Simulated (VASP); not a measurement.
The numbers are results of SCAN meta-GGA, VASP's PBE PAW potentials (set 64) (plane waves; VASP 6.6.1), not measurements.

VASP ran on this input.

### POSCAR
```
Eu
1
   -2.2253621856     2.2253621856     2.2253621856
    2.2253621856    -2.2253621856     2.2253621856
    2.2253621856     2.2253621856    -2.2253621856
Eu
1
Direct
  0.0000000000   0.0000000000   0.0000000000
```

INCAR:
```
ALGO=Normal
EDIFF=1E-7
ENCUT=520
ISIF=2
ISMEAR=1
LASPH=.TRUE.
LCHARG=.FALSE.
LMAXMIX=6
LMIXTAU=.TRUE.
LREAL=.FALSE.
LWAVE=.FALSE.
METAGGA=SCAN
NELM=100
PREC=Accurate
SIGMA=0.1
SYSTEM=Eu
```

**KPOINTS**
```
Automatic mesh
0
Gamma
12 12 12
0 0 0
```

POTCAR, in this order: Eu_2 (PBE.64 set). Program: vasp_std.

The run wrote:

File OSZICAR:
```
       N       E                     dE             d eps       ncg     rms          rms(c)
DAV:   1    -0.296853235869E+02   -0.29685E+02   -0.40552E+03  1184   0.878E+02
DAV:   2    -0.422984795687E+02   -0.12613E+02   -0.12493E+02  1616   0.116E+02
DAV:   3    -0.425128136124E+02   -0.21433E+00   -0.20571E+00  1672   0.112E+01
DAV:   4    -0.425143888048E+02   -0.15752E-02   -0.15751E-02  1744   0.129E+00
DAV:   5    -0.425144092547E+02   -0.20450E-04   -0.20450E-04  1672   0.740E-02    0.772E+00
DAV:   6    -0.420311608587E+02    0.48325E+00   -0.53362E-01  1568   0.824E+00    0.434E+00
DAV:   7    -0.421765646443E+02   -0.14540E+00   -0.13947E-01  1160   0.405E+00    0.620E-01
DAV:   8    -0.420422965237E+02    0.13427E+00   -0.10896E-01  1688   0.368E+00    0.187E-01
DAV:   9    -0.421204421545E+02   -0.78146E-01   -0.33820E-02  1200   0.177E+00    0.175E-01
DAV:  10    -0.421198648669E+02    0.57729E-03   -0.78971E-04  2112   0.307E-01    0.130E-01
DAV:  11    -0.421191945956E+02    0.67027E-03   -0.16209E-03  1672   0.565E-01    0.115E-01
DAV:  12    -0.421369689053E+02   -0.17774E-01   -0.19651E-02  1176   0.207E+00    0.326E-02
DAV:  13    -0.421367817693E+02    0.18714E-03   -0.44494E-03  1160   0.115E+00    0.597E-02
DAV:  14    -0.421378326622E+02   -0.10509E-02   -0.89453E-04  1440   0.389E-01    0.212E-02
DAV:  15    -0.421399121280E+02   -0.20795E-02   -0.28439E-02  1152   0.185E+00    0.181E-01
DAV:  16    -0.421364342461E+02    0.34779E-02   -0.96632E-03  1152   0.939E-01    0.807E-02
DAV:  17    -0.421362849896E+02    0.14926E-03   -0.24622E-04  1792   0.217E-01    0.544E-02
DAV:  18    -0.421362592937E+02    0.25696E-04   -0.90547E-06  1696   0.421E-02    0.405E-02
DAV:  19    -0.421362463220E+02    0.12972E-04   -0.20229E-04  1208   0.199E-01    0.132E-02
DAV:  20    -0.421362054576E+02    0.40864E-04   -0.92054E-05  1152   0.108E-01    0.155E-02
DAV:  21    -0.421362004521E+02    0.50055E-05   -0.29238E-05  1272   0.659E-02    0.190E-02
DAV:  22    -0.421361872678E+02    0.13184E-04   -0.51457E-06  1168   0.315E-02    0.164E-02
DAV:  23    -0.421361962388E+02   -0.89710E-05   -0.25604E-05  1240   0.602E-02    0.196E-02
DAV:  24    -0.421361968578E+02   -0.61897E-06   -0.40194E-06  1640   0.296E-02    0.197E-02
DAV:  25    -0.421361809626E+02    0.15895E-04   -0.69571E-06  1200   0.284E-02    0.159E-02
DAV:  26    -0.421361752829E+02    0.56797E-05   -0.70646E-07  1272   0.121E-02    0.133E-02
DAV:  27    -0.421361662157E+02    0.90672E-05   -0.65352E-07  1296   0.110E-02    0.114E-02
DAV:  28    -0.421361533235E+02    0.12892E-04   -0.26622E-06  1168   0.197E-02    0.722E-03
DAV:  29    -0.421361491122E+02    0.42113E-05   -0.19187E-07  1848   0.669E-03    0.588E-03
DAV:  30    -0.421361438300E+02    0.52822E-05   -0.20276E-06  1168   0.168E-02    0.376E-03
DAV:  31    -0.421361416811E+02    0.21489E-05   -0.23402E-07  1488   0.667E-03    0.275E-03
DAV:  32    -0.421361379042E+02    0.37769E-05   -0.16467E-06  1168   0.152E-02    0.592E-04
DAV:  33    -0.421361371415E+02    0.76266E-06   -0.14610E-07  1872   0.524E-03    0.731E-05
DAV:  34    -0.421361372754E+02   -0.13391E-06   -0.10899E-08   656   0.164E-03    0.568E-05
DAV:  35    -0.421361370717E+02    0.20367E-06   -0.16286E-09   656   0.624E-04    0.119E-04
DAV:  36    -0.421361372967E+02   -0.22499E-06   -0.27897E-09   624   0.895E-04    0.136E-04
DAV:  37    -0.421361373140E+02   -0.17295E-07   -0.30009E-09   632   0.879E-04
   1 F= -.42136137E+02 E0= -.42135928E+02  d E =-.626694E-03
```

### OUTCAR
```
------------------------ aborting loop because EDIFF is reached ----------------------------------------
  FORCE on cell =-STRESS in cart. coord.  units (eV):
  Direction    XX          YY          ZZ          XY          YZ          ZX
  --------------------------------------------------------------------------------------
  Total       -0.1826035     -0.1826035     -0.1826035      0.0000000      0.0000000      0.0000000
  in kB       -6.6367815     -6.6367815     -6.6367815      0.0000000      0.0000000      0.0000000
  external PRESSURE =      -6.6367815 kB  Pullay stress =       0.0000000 kB
  volume of cell :       44.08
      direct lattice vectors                 reciprocal lattice vectors
    -2.225362186  2.225362186  2.225362186     0.000000000  0.224682527  0.224682527
     2.225362186 -2.225362186  2.225362186     0.224682527  0.000000000  0.224682527
     2.225362186  2.225362186 -2.225362186     0.224682527  0.224682527  0.000000000
 POSITION                                       TOTAL-FORCE (eV/Angst)
 -----------------------------------------------------------------------------------
      0.00000      0.00000      0.00000         0.000000     -0.000000      0.000000
 -----------------------------------------------------------------------------------
    total drift:                               -0.000000     -0.000000      0.000000
  FREE ENERGIE OF THE ION-ELECTRON SYSTEM (eV)
  ---------------------------------------------------
  free  energy   TOTEN  =       -42.1361373140 eV

  energy  without entropy=      -42.1355106198  energy(sigma->0) =      -42.13592842
```
(Selected blocks of OUTCAR.)

**OUTCAR**
```
 val. band max:        1.6337999650   @ k =  -0.4167  -0.4167   0.2500

 cond. band min:       1.7306155698   @ k =  -0.4167   0.5000   0.2500


 Fermi energy:         1.7226289165

 k-point     1 :       0.0000    0.0000    0.0000
  band No.  band energies     occupation
      1     -17.4224      2.00000
      2     -17.4223      2.00000
      3     -17.4223      2.00000
      4      -2.3164      2.00000
      5       4.4894      0.00000
      6       4.4894      0.00000
      7       4.4894      0.00000
      8       6.1558      0.00000

 k-point     2 :       0.0833    0.0000    0.0000
  band No.  band energies     occupation
      1     -17.4553      2.00000
      2     -17.4323      2.00000
      3     -17.4225      2.00000
      4      -2.1526      2.00000
      5       4.3459      0.00000
      6       4.3978      0.00000
      7       4.6514      0.00000
      8       5.9394      0.00000

 k-point     3 :       0.1667    0.0000    0.0000
  band No.  band energies     occupation
      1     -17.5435      2.00000
      2     -17.4594      2.00000
      3     -17.4229      2.00000
      4      -1.6859      2.00000
      5       3.9989      0.00000
      6       3.9999      0.00000
      7       5.1292      0.00000
      8       5.7537      0.00000

 k-point     4 :       0.2500    0.0000    0.0000
  band No.  band energies     occupation
      1     -17.6604      2.00000
      2     -17.4960      2.00000
      3     -17.4236      2.00000
      4      -0.9951      2.00000
      5       3.4002     -0.00000
      6       3.6002     -0.00000
      7       5.8789      0.00000
      8       5.8971      0.00000

 k-point     5 :       0.3333    0.0000    0.0000
  band No.  band energies     occupation
      1     -17.7736      2.00000
      2     -17.5322      2.00000
      3     -17.4243      2.00000
      4      -0.2337      2.00000
      5       2.9338     -0.00000
      6       3.2598     -0.00000
      7       6.0818      0.00000
...
```

The 4f electrons are frozen in the core of the lanthanide potential, so 4f levels and their magnetism are missing. Eu is a metal: the small distance between the printed band edges, taken from the k-points of the mesh, isn't a real gap.

The crystal is elemental Eu in the bcc structure, run without spin polarization. This cell is one point of a volume scan, at 1.06 of the reference volume.
